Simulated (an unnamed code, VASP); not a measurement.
# Cross-check of WS2 between VASP and the unnamed code, part 2 of 2

Aim: how closely do two programs agree when they are given the same cell, functional and k mesh? Of the first pair: The structure shown is the start of the unnamed-code relaxation below; VASP solves that cell, so the two are compared at the walk's first step.

VASP 6.6.1 and the unnamed code.

So far: The starting structure; the unnamed code: relaxation, PBE with D3(BJ); VASP: single point, PBE with D3(BJ), start cell, pair 1.

## Step 4: Differences

Known differences besides the potentials themselves: fixed occupations in the unnamed code, narrow Gaussian smearing in VASP; the data sets hold 52 valence electrons in the unnamed code (on its default PAW (the set named soft_2) files) and 36 in VASP; the cutoff is 420 eV in the unnamed code and 520 eV in VASP. Total energies have different zeros and are not compared.

Forces (eV/Å; atoms numbered as in POSCAR):

```csv
atom,"unnamed code x, y, z","VASP x, y, z"
S1,"0.000, 0.000, 0.751","0.000, 0.000, 0.832"
S2,"0.000, 0.000, -0.751","0.000, 0.000, -0.832"
S3,"0.000, 0.000, 0.751","0.000, 0.000, 0.832"
S4,"0.000, 0.000, -0.751","0.000, 0.000, -0.832"
W5,"0.000, 0.000, 0.000","0.000, 0.000, 0.000"
W6,"0.000, 0.000, 0.000","0.000, 0.000, 0.000"
```

The forces differ by 38 meV/Å r.m.s., which is 9.8 % of the r.m.s. force of 0.392 eV/Å (both taken over all components).

## Step 5: unnamed code: relaxation, PBE with D3(BJ)

This run makes the geometry at which the two programs are then compared. The cell compared in this pair holds 112.94 Å³, against 116.94 Å³ for the pair before.

The structure compared here is the end of the unnamed-code relaxation.

This is the run of step 2 again, met here at its other cell.

## Step 6: VASP: single point, PBE with D3(BJ), cell relaxed in part, pair 2

The same cell, functional and mesh now go to VASP, with its own data sets.

File INCAR:

```
SYSTEM = WS2
PREC = Accurate
ENCUT = 600
EDIFF = 1E-06
NELM = 120
ISMEAR = 0
SIGMA = 0.01
LREAL = .FALSE.
ALGO = Normal
GGA = PE
IVDW = 12
NBANDS = 24
LASPH = .TRUE.
LORBIT = 11
LWAVE = .FALSE.
LCHARG = .FALSE.
ISIF = 2
GGA_COMPAT = .FALSE.
EFERMI = MIDGAP
KPAR = 2
```

File POSCAR:

```
WS2
1.0
    3.3000000000      0.0000000000      0.0000000000
   -1.6500000000      2.8578838325      0.0000000000
    0.0000000000      0.0000000000     11.9758076864
S W
4 2
Direct
    0.3333333333      0.6666666667      0.9992256180
    0.3333333333      0.6666666667      0.2540001885
    0.0000000000      0.0000000000      0.4992256180
    0.0000000000      0.0000000000      0.7540001885
    0.0000000000      0.0000000000      0.1266129032
    0.3333333333      0.6666666667      0.6266129032
```

File KPOINTS:

```
Automatic mesh
0
Gamma
8 8 2
0 0 0
```

Potentials, in the order of the species: S and W (PBE family, release 64).

Run with:

```
> mpirun -np 2 vasp_std
```

Numbers of over 12 decimals in the logs are rounded to 6 here.

Output:

```text
[... set-up lines as in an earlier step ...]
 entering main loop
       N       E                     dE             d eps       ncg     rms          rms(c)
DAV:   1     0.199704300362E+03    0.19970E+03   -0.17533E+04   960   0.149E+03
DAV:   2    -0.332894158116E+02   -0.23299E+03   -0.22473E+03  1304   0.292E+02
DAV:   3    -0.499013372841E+02   -0.16612E+02   -0.16489E+02  1296   0.742E+01
DAV:   4    -0.502998868846E+02   -0.39855E+00   -0.39775E+00  1352   0.129E+01
[...]
DAV:  13    -0.470830002397E+02   -0.49054E-05   -0.36945E-05  1320   0.336E-02    0.216E-02
DAV:  14    -0.470830013652E+02   -0.11256E-05   -0.40695E-06  1240   0.117E-02    0.642E-03
DAV:  15    -0.470830018116E+02   -0.44638E-06   -0.36056E-07   888   0.361E-03
   1 F= -.49492984E+02 E0= -.49492984E+02  d E =0.000000E+00
```

Hardware: 2 MPI ranks of Intel Xeon Platinum 8375C at 2.90GHz (Ice Lake), shared host.

From OUTCAR (step 6):

```text
 Edisp (eV)   -2.40998

  Total      -8.83086    -8.83086    -0.48691     0.00000    -0.00000     0.00000
  in kB    -125.27090  -125.27090    -6.90703     0.00000    -0.00000     0.00000
  external pressure =      -85.82 kB  Pullay stress =        0.00 kB

 POSITION                                       TOTAL-FORCE (eV/Angst)
 -----------------------------------------------------------------------------------
     -0.00000      1.90526     11.96653        -0.000000      0.000000      0.073116
     -0.00000      1.90526      3.04186        -0.000000      0.000000     -0.073116
      0.00000      0.00000      5.97863         0.000000     -0.000000      0.073116
      0.00000      0.00000      9.02976         0.000000     -0.000000     -0.073116
      0.00000      0.00000      1.51629        -0.000000      0.000000     -0.000000
     -0.00000      1.90526      7.50420        -0.000000      0.000000     -0.000000
 -----------------------------------------------------------------------------------
    total drift:                                0.000000     -0.000000     -0.000008

  FREE ENERGIE OF THE ION-ELECTRON SYSTEM (eV)
  ---------------------------------------------------
  free  energy   TOTEN  =       -49.4929839891 eV

  energy  without entropy=      -49.4929839891  energy(sigma->0) =      -49.49298399

[... 1 part as in an earlier step ...]

[... 2 further parts left out ...]
[key lines of the parts left out:]
E-fermi :   6.3543
```

The run ends at a pressure of -8.58 GPa, with forces up to 0.073 eV/Å.

## Step 7: Differences

What differs besides the data sets and the points named for the pairs above, as far as they apply: the data sets hold 52 valence electrons in the unnamed code (on its default PAW (the set named soft_2) files) and 36 in VASP; the cutoff is 420 eV in the unnamed code and 600 eV in VASP; the unnamed code's pressure holds a Pulay correction, VASP's none. Total energies have different zeros and are not compared.

The two programs side by side:

| quantity | unnamed code | VASP | difference |
| --- | --- | --- | --- |
| pressure (GPa) | -7.89 | -8.58 | +0.69 |
| gap on the k mesh (eV) | 0.637 | 0.655 | -0.017 |

Forces (eV/Å; atoms numbered as in POSCAR):

| atom | unnamed code x, y, z | VASP x, y, z |
| --- | --- | --- |
| S1 | 0.000, 0.000, -0.001 | 0.000, 0.000, 0.073 |
| S2 | 0.000, 0.000, 0.001 | 0.000, 0.000, -0.073 |
| S3 | 0.000, 0.000, -0.001 | 0.000, 0.000, 0.073 |
| S4 | 0.000, 0.000, 0.001 | 0.000, 0.000, -0.073 |
| W5 | 0.000, 0.000, 0.000 | 0.000, 0.000, 0.000 |
| W6 | 0.000, 0.000, 0.000 | 0.000, 0.000, 0.000 |

The forces differ by 35 meV/Å r.m.s., where the r.m.s. force is 0.000 eV/Å in the unnamed code and 0.034 eV/Å in VASP: the atoms lie near their places of rest in the unnamed code, so a percentage would say little (all taken over all components). A gap on the mesh is an upper bound, since the band edges may lie between its points; neither run holds spin-orbit coupling, which can move the band edges of a compound of W.

## Step 8: Summary of results

| Property | Result |
| --- | --- |
| r.m.s. force difference (single point, PBE with D3(BJ), start cell, pair 1) | 9.8 % of the r.m.s. force |
| r.m.s. force difference (single point, PBE with D3(BJ), cell relaxed in part, pair 2) | 35 meV/Å |
| difference in pressure (single point, PBE with D3(BJ), cell relaxed in part, pair 2) | 0.69 GPa |

The r.m.s. force difference is 9.8 % of the r.m.s. force (single point, PBE with D3(BJ), start cell, pair 1), beyond the 3 % picked in this series as the mark of a large difference. The data sets hold unlike numbers of valence electrons (52 in the unnamed code and 36 in VASP), so part of the differences may come from the potentials. What causes the difference of the single point, PBE with D3(BJ), start cell, pair 1 pair stays open here. What causes the difference of the single point, PBE with D3(BJ), cell relaxed in part, pair 2 pair stays open here. How closely two codes agree says nothing of how well the functional describes the real material.

[Lines on the potential files, build, host, timing and source positions are cut from VASP's logs without a mark.]

[Logs are printed without paths, hosts, clocks, repeated set-up lines and the standing remarks that a program may print on its own settings, such as how far it seeks lower states.]

[Hosts, paths, dates, database ids (printed as entryN), source tags and the programs' standing remarks are cut or masked in the printed files.]

[VASP runs that did not converge can be left out without a line of their own.]
